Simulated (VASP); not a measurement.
Consider the following.

```
TlBr
1.0
    4.19095     0.00000     0.00000
    0.00000     4.19095     0.00000
    0.00000     0.00000     4.19095
Tl Br
1 1
Cartesian
  0.00000   0.00000   0.00000
  2.09547   2.09547   2.09547
```

The numbers are results of vdW-DF2, VASP's PBE PAW potentials (set 64) (plane waves; VASP), not measurements. Run with 520 eV cut-off, 7×7×7 Γ-centred mesh, Gaussian smearing of 0.050 eV, potentials Tl_d Br.

Task: What does the run give for the energy per atom (σ→0)?

Result: 
- energy per atom (σ→0): -0.507 eV/atom

Total energies compare only between runs with the same potentials, cut-off and functional.

The compound is TlBr in the CsCl type structure. This cell is one point of a volume scan, at 1.03 of the reference volume.
